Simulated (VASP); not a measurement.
Calculation: PBE GGA, VASP's PBE PAW potentials (set 64) (plane waves; VASP 6.6.1).

Input for VASP

POSCAR:
```
Li(211) slab
1
    2.9696902046    -0.0000000000     0.0000000000
   -0.0000000000     4.8494829232     0.0000000000
   -0.0000000000     0.0000000000    24.5377397260
Li
7
Direct
  0.5000000000   0.5000000000   0.3288440000
  0.8333330000   0.0000000000   0.3858960000
  0.1666670000   0.5000000000   0.4429480000
  0.5000000000   0.0000000000   0.5000000000
  0.8333330000   0.5000000000   0.5570520000
  0.1666670000   0.0000000000   0.6141040000
  0.5000000000   0.5000000000   0.6711560000
```

**KPOINTS**
```
Automatic mesh
0
Gamma
9 6 1
0 0 0
```

### INCAR
```
ALGO = Normal
DIPOL = 0.5 0.5 0.5
EDIFF = 1E-5
EDIFFG = -0.03
ENCUT = 450
GGA = PE
IBRION = 2
IDIPOL = 3
ISIF = 2
ISMEAR = 1
LASPH = T
LCHARG = F
LDIPOL = T
LREAL = F
LWAVE = T
NELM = 100
NELMIN = 4
NSW = 50
PREC = Normal
SIGMA = 0.1
SYSTEM = Li(211) slab
```

POTCAR, in this order: Li_sv (PBE.64 set). Program: vasp_std.

Task: Predict the energy per atom (σ→0), band gap (on the k-mesh).

Result: 
- energy per atom (σ→0): -1.768 eV/atom
- band gap (on the k-mesh): none (metal, semimetal or under 0.01 eV)

**OSZICAR**
```
...
DAV:   3    -0.123742441490E+02   -0.25171E-01   -0.24563E-01   974   0.350E+00    0.239E-01
DAV:   4    -0.123742345972E+02    0.95518E-05   -0.49788E-03   838   0.510E-01    0.204E-01
DAV:   5    -0.123737715001E+02    0.46310E-03   -0.17178E-03  1000   0.324E-01    0.408E-02
DAV:   6    -0.123738439597E+02   -0.72460E-04   -0.48446E-04   964   0.167E-01    0.883E-02
DAV:   7    -0.123738207926E+02    0.23167E-04   -0.91736E-05   772   0.893E-02    0.421E-02
DAV:   8    -0.123738420136E+02   -0.21221E-04   -0.12639E-04   874   0.813E-02    0.179E-02
DAV:   9    -0.123738388569E+02    0.31567E-05   -0.14860E-05   394   0.341E-02
   9 F= -.12373839E+02 E0= -.12373120E+02  d E =-.962915E-02
```

The cell is a thin slab with vacuum, built from Li (bcc): (211) face.
